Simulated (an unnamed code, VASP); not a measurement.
# CdO in two plane-wave programs, part 2 of 3

One calculation is typed for both programs; each brings its own data sets. How far apart do they land? The cell is taken from a series of runs on this material, whose earlier steps may have relaxed, scaled, displaced or heated it; both programs get it as it stands.

VASP 6.6.1 and the unnamed code.

So far: Starting point; the unnamed code: zone-centre phonons, LDA, pair 1.

## (3) VASP: zone-centre phonons, LDA, pair 1

Level of this step: LDA; plane waves and PAW (Cd, O) (VASP).

The same cell, functional (in two slightly different forms) and mesh now go to VASP, with its own data sets.

Lines of VASP's logs that name or quote its potential files are left out.

The input, INCAR:

```
SYSTEM = CdO
PREC = Accurate
ENCUT = 600
EDIFF = 1E-08
NELM = 120
ISMEAR = 0
SIGMA = 0.01
LREAL = .FALSE.
ALGO = Normal
GGA = PW92
NBANDS = 15
LORBIT = 11
LWAVE = .FALSE.
LCHARG = .FALSE.
ISIF = 2
IBRION = 8
LASPH = .TRUE.
GGA_COMPAT = .FALSE.
EFERMI = MIDGAP
NELMDL = -8
KPAR = 2
```

The input, POSCAR:

```
CdO
1.0
    3.6087991878      0.0000000000      0.0000000000
   -1.8043995939      3.1253117738      0.0000000000
    0.0000000000      0.0000000000     23.8000000000
Cd O
1 1
Direct
    0.3333333333      0.6666666667      0.4201680672
    0.6666666666      0.3333333334      0.4201680672
```

The input, KPOINTS:

```
Automatic mesh
0
Gamma
9 9 1
0 0 0
```

The projector-augmented-wave data sets are Cd and O (LDA family, release 64).

On the command line:

```sh
$ mpirun -np 2 vasp_std
```

Numbers of over 12 decimals in the logs are rounded to 6 here.

What it wrote:

```text
[banner, memory and clock lines left out]
running    2 mpi-ranks, on    1 nodes
 distrk:  each k-point on    1 cores,    2 groups
 distr:  one band on    1 cores,    1 groups

 POSCAR found type information on POSCAR CdO
 POSCAR found :  2 types and       2 ions
|                                                                             |
|               ----> ADVICE to this user running VASP <----                  |
|                                                                             |
|     You enforced a specific xc type in the INCAR file but a different       |
|     [... a line on the potential file left out ...]
|     I HOPE YOU KNOW WHAT YOU ARE DOING!                                     |
|                                                                             |

 LDA part: xc-table for (Slater(with rela. corr.)+PW92), standard interpolation
 POSCAR, INCAR and KPOINTS ok, starting setup
 FFT: planning ... GRIDC
 FFT: planning ... GRID_SOFT
 FFT: planning ... GRID
 WAVECAR not read
 entering main loop
       N       E                     dE             d eps       ncg     rms          rms(c)
DAV:   1     0.155681712220E+03    0.15568E+03   -0.64998E+03   360   0.942E+02
DAV:   2     0.887486044430E+01   -0.14681E+03   -0.13631E+03   504   0.228E+02
DAV:   3    -0.103637698025E+02   -0.19239E+02   -0.19010E+02   374   0.924E+01
DAV:   4    -0.107689374208E+02   -0.40517E+00   -0.40402E+00   409   0.149E+01
DAV:   5    -0.107724080420E+02   -0.34706E-02   -0.34704E-02   444   0.124E+00
DAV:   6    -0.107724526042E+02   -0.44562E-04   -0.44562E-04   430   0.137E-01
DAV:   7    -0.107724534697E+02   -0.86547E-06   -0.86549E-06   451   0.158E-02
DAV:   8    -0.107724534934E+02   -0.23731E-07   -0.23651E-07   430   0.230E-03    0.132E+01
DAV:   9    -0.853062475908E+01    0.22418E+01   -0.10106E+01   452   0.436E+01    0.953E+00
DAV:  10    -0.843775211989E+01    0.92873E-01   -0.12599E+00   360   0.990E+00    0.525E+00
DAV:  11    -0.838295230908E+01    0.54800E-01   -0.23361E-01   402   0.393E+00    0.751E-01
DAV:  12    -0.837566542582E+01    0.72869E-02   -0.26881E-02   456   0.138E+00    0.165E-01
DAV:  13    -0.837638380953E+01   -0.71838E-03   -0.27738E-03   395   0.594E-01    0.749E-02
DAV:  14    -0.837637813104E+01    0.56785E-05   -0.95575E-04   458   0.306E-01    0.624E-02
[...]
DAV:  20    -0.837777124993E+01   -0.87214E-04   -0.41494E-06   381   0.645E-03    0.249E-03
DAV:  21    -0.837781697590E+01   -0.45726E-04   -0.33466E-06   381   0.642E-03    0.819E-04
DAV:  22    -0.837783264820E+01   -0.15672E-04   -0.79249E-07   444   0.378E-03    0.365E-04
DAV:  23    -0.837783528451E+01   -0.26363E-05   -0.68853E-08   401   0.169E-03    0.226E-04
DAV:  24    -0.837783616684E+01   -0.88232E-06   -0.16480E-08   345   0.565E-04    0.140E-04
DAV:  25    -0.837783630238E+01   -0.13555E-06   -0.15230E-09   299   0.179E-04    0.225E-05
DAV:  26    -0.837783635014E+01   -0.47759E-07   -0.77371E-10   285   0.151E-04    0.197E-05
DAV:  27    -0.837783635630E+01   -0.61593E-08   -0.11033E-10   299   0.604E-05
   1 F= -.83778364E+01 E0= -.83778364E+01  d E =0.000000E+00
 Linear response reoptimize wavefunctions to high precision
DAV:   1    -0.837783635954E+01   -0.32398E-08    0.11348E-11   278   0.355E-05
DAV:   2    -0.837783635960E+01   -0.55479E-10    0.95234E-11   306   0.157E-05
 Linear response DOF=           4
 Linear response progress:
  Degree of freedom:   1/  4
       N       E                     dE             d eps       ncg     rms          rms(c)
RMM:   1    -0.433166942770E+00   -0.43317E+00   -0.21648E-01  2077   0.357E+00
RMM:   2    -0.429619263101E+00    0.35477E-02   -0.63151E-03  1946   0.554E-01    0.265E-01
RMM:   3    -0.429265360148E+00    0.35390E-03   -0.15286E-04  1909   0.882E-02    0.157E-01
RMM:   4    -0.428973784270E+00    0.29158E-03   -0.10526E-04  2200   0.767E-02    0.147E-02
RMM:   5    -0.428983653195E+00   -0.98689E-05   -0.26523E-06  2210   0.110E-02    0.360E-03
RMM:   6    -0.428994602991E+00   -0.10950E-04   -0.28056E-07  2212   0.383E-03    0.895E-04
RMM:   8    -0.429000482392E+00   -0.47225E-06   -0.15665E-08  2258   0.183E-04    0.656E-05
RMM:   9    -0.429000186022E+00    0.29637E-06   -0.21215E-08  2221   0.107E-04    0.132E-05
RMM:  10    -0.429000136481E+00    0.49540E-07   -0.23769E-09  2274   0.200E-05    0.724E-06
RMM:  11    -0.429000101686E+00    0.34795E-07    0.16765E-10  2241   0.152E-05    0.163E-06
 first order change of Fermi-energy  -0.55687E+00
 force on displaced ion       1 direction 1 : -10.564  -0.000   0.000
 Linear response progress:
  Degree of freedom:   2/  4
       N       E                     dE             d eps       ncg     rms          rms(c)
RMM:   1    -0.457044175462E+00   -0.45704E+00   -0.19913E-01   661   0.344E+00
RMM:   2    -0.457708920176E+00   -0.66474E-03   -0.29305E-03   606   0.424E-01    0.700E-02
RMM:   3    -0.457234663257E+00    0.47426E-03   -0.96972E-05   669   0.665E-02    0.382E-02
RMM:   4    -0.456787035943E+00    0.44763E-03   -0.82286E-05   674   0.525E-02    0.849E-03
RMM:   5    -0.456756143961E+00    0.30892E-04   -0.46883E-06   684   0.108E-02    0.344E-03
RMM:   6    -0.456789391446E+00   -0.33247E-04   -0.12038E-06   682   0.505E-03    0.195E-03
RMM:   7    -0.456840174078E+00   -0.50783E-04   -0.27350E-06   695   0.585E-03    0.105E-03
RMM:   8    -0.456838926951E+00    0.12471E-05   -0.10244E-06   718   0.272E-03    0.422E-04
RMM:   9    -0.456839105827E+00   -0.17888E-06   -0.28868E-07   726   0.129E-03    0.345E-04
RMM:  10    -0.456843956023E+00   -0.48502E-05   -0.36569E-07   742   0.135E-03    0.167E-04
RMM:  11    -0.456843486202E+00    0.46982E-06   -0.20122E-09   715   0.305E-04    0.103E-04
RMM:  12    -0.456842567234E+00    0.91897E-06    0.15801E-08   730   0.432E-04    0.476E-05
RMM:  13    -0.456843114397E+00   -0.54716E-06   -0.14214E-07   739   0.198E-04    0.169E-05
RMM:  14    -0.456842955617E+00    0.15878E-06   -0.47278E-07   733   0.110E-04    0.839E-06
RMM:  15    -0.456842985731E+00   -0.30113E-07   -0.40371E-08   735   0.844E-05    0.339E-06
RMM:  16    -0.456842984603E+00    0.11274E-08   -0.62169E-08   696   0.260E-05    0.216E-06
 first order change of Fermi-energy  -0.12710E-03
 force on displaced ion       1 direction 3 :   0.000  -0.000  -1.774
 Linear response progress:
  Degree of freedom:   3/  4
       N       E                     dE             d eps       ncg     rms          rms(c)
RMM:   1    -0.355093249036E+00   -0.35509E+00    0.41137E-01  2434   0.373E+00
RMM:   2    -0.351681684869E+00    0.34116E-02   -0.70049E-03  1909   0.582E-01    0.291E-01
RMM:   3    -0.352420507491E+00   -0.73882E-03   -0.40813E-04  1864   0.128E-01    0.164E-01
RMM:   4    -0.353412971108E+00   -0.99246E-03   -0.31457E-04  1886   0.113E-01    0.156E-02
RMM:   5    -0.353313256010E+00    0.99715E-04   -0.13280E-05  1962   0.231E-02    0.380E-03
RMM:   6    -0.353280991357E+00    0.32265E-04   -0.72766E-07  1921   0.503E-03    0.122E-03
RMM:   7    -0.353285385878E+00   -0.43945E-05   -0.46906E-08  1975   0.115E-03    0.375E-04
RMM:   8    -0.353284404062E+00    0.98182E-06    0.42218E-08  2068   0.358E-04    0.950E-05
RMM:   9    -0.353284873156E+00   -0.46909E-06    0.88893E-08  2056   0.145E-04    0.303E-05
RMM:  10    -0.353284867245E+00    0.59106E-08    0.50568E-08  2116   0.409E-05    0.924E-06
 first order change of Fermi-energy   0.55678E+00
 force on displaced ion       2 direction 1 : -10.529  -0.000   0.000
 Linear response progress:
  Degree of freedom:   4/  4
       N       E                     dE             d eps       ncg     rms          rms(c)
RMM:   1    -0.387913358483E+00   -0.38791E+00    0.25500E-01   663   0.344E+00
RMM:   2    -0.381611260307E+00    0.63021E-02   -0.56537E-03   551   0.508E-01    0.115E-01
RMM:   3    -0.382336421546E+00   -0.72516E-03   -0.57748E-04   598   0.138E-01    0.627E-02
RMM:   4    -0.383343311753E+00   -0.10069E-02   -0.41522E-04   594   0.114E-01    0.136E-02
RMM:   5    -0.383356741789E+00   -0.13430E-04   -0.29945E-05   652   0.286E-02    0.311E-03
RMM:   6    -0.383323681782E+00    0.33060E-04   -0.79992E-07   653   0.515E-03    0.171E-03
RMM:   7    -0.383296915710E+00    0.26766E-04   -0.32076E-06   690   0.673E-03    0.133E-03
RMM:   8    -0.383290914857E+00    0.60009E-05   -0.16273E-07   675   0.219E-03    0.627E-04
RMM:   9    -0.383295752885E+00   -0.48380E-05   -0.97015E-07   685   0.300E-03    0.331E-04
RMM:  10    -0.383289707716E+00    0.60452E-05   -0.22822E-07   694   0.126E-03    0.164E-04
RMM:  11    -0.383291168447E+00   -0.14607E-05   -0.50292E-08   720   0.566E-04    0.958E-05
RMM:  12    -0.383291406898E+00   -0.23845E-06    0.63503E-09   740   0.480E-04    0.419E-05
RMM:  13    -0.383291254074E+00    0.15282E-06    0.22263E-07   737   0.252E-04    0.226E-05
RMM:  14    -0.383291433791E+00   -0.17972E-06    0.51820E-07   738   0.169E-04    0.840E-06
RMM:  15    -0.383291358465E+00    0.75326E-07    0.87874E-09   734   0.877E-05    0.472E-06
RMM:  16    -0.383291362796E+00   -0.43313E-08    0.79481E-08   725   0.564E-05    0.116E-06
 first order change of Fermi-energy   0.47378E-03
 force on displaced ion       2 direction 3 :  -0.000   0.000  -1.783
 Linear response finished
```

Parts of OUTCAR (step 3):

```text
ion  position               nearest neighbor table
   1  0.333  0.667  0.420-   2 2.08   2 2.08   2 2.08
   2  0.667  0.333  0.420-   1 2.08   1 2.08   1 2.08

  LATTYP: Found a hexagonal cell.
 ALAT       =     3.6087991878
 C/A-ratio  =     6.5949915087

 Subroutine GETGRP returns: Found 12 space group operations
 (whereof  6 operations were pure point group operations)

The static configuration has the point symmetry C_3v.
 The point group associated with its full space group is D_3h.

 Found     12 irreducible k-points:

   k-points           NKPTS =     12   k-points in BZ     NKDIM =     12   number of bands    NBANDS=     15

   dimension x,y,z NGX =    30 NGY =   30 NGZ =  192
   dimension x,y,z NGXF=    60 NGYF=   60 NGZF=  384

   ENCUT  =  600.0 eV  44.10 Ry    6.64 a.u.   7.21  7.21 47.53*2*pi/ulx,y,z

   NELECT =      18.0000    total number of electrons

 k-points in reciprocal lattice and weights: Automatic mesh
   0.00000000  0.00000000  0.00000000       0.012
   0.11111111  0.00000000  0.00000000       0.074
   0.22222222  0.00000000  0.00000000       0.074
   0.33333333  0.00000000  0.00000000       0.074
   0.44444444  0.00000000  0.00000000       0.074
   0.11111111  0.11111111  0.00000000       0.074
   0.22222222  0.11111111  0.00000000       0.148
   0.33333333  0.11111111  0.00000000       0.148
   0.44444444  0.11111111  0.00000000       0.074
   0.22222222  0.22222222  0.00000000       0.074
   0.33333333  0.22222222  0.00000000       0.148
   0.33333333  0.33333333  0.00000000       0.025

 average (electrostatic) potential at core
       1 -45.1261       2 -79.4925

  Total       -0.4482571     -0.4482571     -0.0542478      0.0000000      0.0000000      0.0000000
  in kB       -2.6754987     -2.6754987     -0.3237871      0.0000000      0.0000000      0.0000000
  external PRESSURE =      -1.8915948 kB  Pullay stress =       0.0000000 kB

  energy-cutoff  :      600.00
  volume of cell :      268.43
      direct lattice vectors                 reciprocal lattice vectors
     3.608799188  0.000000000  0.000000000     0.277100484  0.159984039  0.000000000
    -1.804399594  3.125311774  0.000000000     0.000000000  0.319968078  0.000000000
     0.000000000  0.000000000 23.800000000     0.000000000  0.000000000  0.042016807

 POSITION                                       TOTAL-FORCE (eV/Angst)
 -----------------------------------------------------------------------------------
     -0.00000      2.08354     10.00000         0.000000     -0.000000      0.000000
      1.80440      1.04177     10.00000        -0.000000      0.000000     -0.000000
 -----------------------------------------------------------------------------------
    total drift:                               -0.000000      0.000000     -0.000019

 Eigenvectors and eigenvalues of the dynamical matrix
 ----------------------------------------------------

   1 f  =   13.556998 THz    85.181133 2PiTHz  452.212788 cm-1    56.067215 meV
             X         Y         Z           dx          dy          dz
     -0.000000  2.083541 10.000000     0.000000    0.353504    0.000000
      1.804400  1.041771 10.000000    -0.000000   -0.935433    0.000000

   2 f  =   13.556998 THz    85.181133 2PiTHz  452.212788 cm-1    56.067215 meV
             X         Y         Z           dx          dy          dz
     -0.000000  2.083541 10.000000    -0.353504    0.000000    0.000000
      1.804400  1.041771 10.000000     0.935433    0.000000    0.000000

   3 f  =    5.576273 THz    35.036754 2PiTHz  186.004434 cm-1    23.061600 meV
             X         Y         Z           dx          dy          dz
     -0.000000  2.083541 10.000000     0.000000    0.000000   -0.352221
      1.804400  1.041771 10.000000     0.000000    0.000000    0.935917

   4 f/i=    0.004566 THz     0.028691 2PiTHz    0.152318 cm-1     0.018885 meV
             X         Y         Z           dx          dy          dz
     -0.000000  2.083541 10.000000     0.000000    0.000000    0.935917
      1.804400  1.041771 10.000000     0.000000    0.000000    0.352221

   5 f/i=    0.007492 THz     0.047071 2PiTHz    0.249892 cm-1     0.030983 meV
             X         Y         Z           dx          dy          dz
     -0.000000  2.083541 10.000000     0.403097   -0.844126    0.000000
      1.804400  1.041771 10.000000     0.152332   -0.318999    0.000000

   6 f/i=    0.007492 THz     0.047071 2PiTHz    0.249892 cm-1     0.030983 meV
             X         Y         Z           dx          dy          dz
     -0.000000  2.083541 10.000000    -0.844126   -0.403097    0.000000
      1.804400  1.041771 10.000000    -0.318999   -0.152332    0.000000

 ELASTIC MODULI CONTR FROM IONIC RELAXATION (kBar)
 Direction    XX          YY          ZZ          XY          YZ          ZX
 --------------------------------------------------------------------------------
 XX        -105.2126    105.2126      0.0000      0.0000      0.0000      0.0000
 YY         105.2126   -105.2126     -0.0000     -0.0000      0.0000      0.0000
 ZZ           0.0000     -0.0000     -0.0000      0.0000      0.0000      0.0000
 XY           0.0000     -0.0000      0.0000   -105.2126      0.0000      0.0000
 YZ           0.0000      0.0000      0.0000      0.0000      0.0000      0.0000
 ZX           0.0000      0.0000      0.0000      0.0000      0.0000      0.0000
 --------------------------------------------------------------------------------
```

## (4) Differences

Known differences besides the potentials themselves: fixed occupations in the unnamed code, narrow Gaussian smearing in VASP; the unnamed code cuts the interaction across the vacuum, VASP repeats the sheet without a dipole correction; the data sets hold 26 valence electrons in the unnamed code (on its PAW soft_1 files) and 18 in VASP; the cutoff is 420 eV in the unnamed code and 600 eV in VASP; VASP's log shows a relativistic correction to its local exchange, the unnamed code's none. Total energies have different zeros and are not compared.

Both answers:

```tsv
quantity	unnamed code	VASP	difference
optical mode 1 (cm⁻¹)	197.7	186.0	+6.28 %
optical mode 2 to 3 (cm⁻¹)	426.2	452.2	-5.75 %
```

Modes are paired by rising frequency, not by their patterns, so a pair may set unlike modes beside each other; they are those without the splitting of longitudinal modes. Where the cell holds vacuum, a pressure given here is an average over it and none of the material.

## (5) Other set-ups

Further runs change the set-up of one program: the unnamed code's method, potentials or start, or VASP's data sets, cutoff or form of LDA. The table gives the unnamed code less VASP for each quantity, since a change that brings one quantity closer may part another.

```tsv
run	optical mode 1 (%)	optical mode 2 to 3 (%)
as above	6.3	-5.7
VASP with the data sets Cd_sv_GW and O	2.1	-1.2
```

## (6) the unnamed code: zone-centre phonons, LDA, pair 2

Second derivatives magnify differences that forces hide, and they need a tight electronic threshold.

The cell is taken from a series of runs on this material, whose earlier steps may have relaxed, scaled, displaced or heated it; both programs get it as it stands.

The input, input.yaml:

```yaml
crystal:
  lattice:
    - [3.6445298728, 0.0, 0.0]
    - [-1.8222649364, 3.0943680928, 0.0]
    - [0.0, 0.0, 23.8]
  atoms:
    - { symbol: Cd, position: [0.3312321973, 0.6624643945, 0.4201680672] }
    - { symbol: O, position: [0.6687678027, 0.3375356055, 0.4201680672] }
  periodic: [true, true, false]
kpoints:
  mp_grid: { grid: [9, 9, 1] }
hamiltonian:
  xc: lda
  pseudopotentials: { kind: paw, paw: { folder: soft_1 }, xc_functional: pbe }
scf:
  occupations: { method: fixed }
output:
  eigenvalues: true
phonons:
  method: dfpt
```

On the command line:

```sh
$ dft run input.yaml --threads 4 --pin off --max-ram 16384MiB --backend cpu --events-out ev --progress --plain --runs-dir out
```

What it wrote:

```text
[...]
Crystal: 2 atoms, lattice volume = 268.405 Å³
Basis set: ecut = 420 eV, 5155 PW (Γ), exchange–correlation on 50×50×320 points (8 copies of the dense FFT grid, shifted against one another)
Bands: 17, of which v1, the nominal top of the filled ones, is band 13 counted from 1 (12 counted from 0)
Symmetry: 4 space group operations
[...]
k-point 24: bands = [... 9 lower, -11.4893, -8.4114, -7.3564, -6.2588, -1.0338, -0.0629, 2.1857, 2.4746]
  ° read free of the cell's end (the report's vacuum.weakly_bound_levels)
[...]
ASR residual: 2.434e-4 → 0.000e0 eV/Å²; symmetrization residual: 1.355e-5 eV/Å²
[...]
ASR residual per site (eV/Å²): 6.80e-5 2.43e-4
  Γ frequencies (cm⁻¹): 0.00 0.00 0.00 197.81 412.65 439.43
[...]
[key lines of the parts left out:]
SCF converged after 12 iterations
Free energy (F): -8671.842995 eV
Fermi energy:    -5.281287 eV
```

Elapsed: 23 s, on 4 threads of Arm Neoverse V1, shared host; peak memory 0.71 GiB.

(Part 2 of 3 ends here.)

[Lines on the potential files, build, host, timing and source positions are cut from VASP's logs without a mark.]

[Logs are printed without paths, hosts, clocks, repeated set-up lines and the standing remarks that a program may print on its own settings, such as how far it seeks lower states.]

[Hosts, paths, dates, database ids (printed as entryN), source tags and the programs' standing remarks are cut or masked in the printed files.]

[VASP runs that did not converge can be left out without a line of their own.]
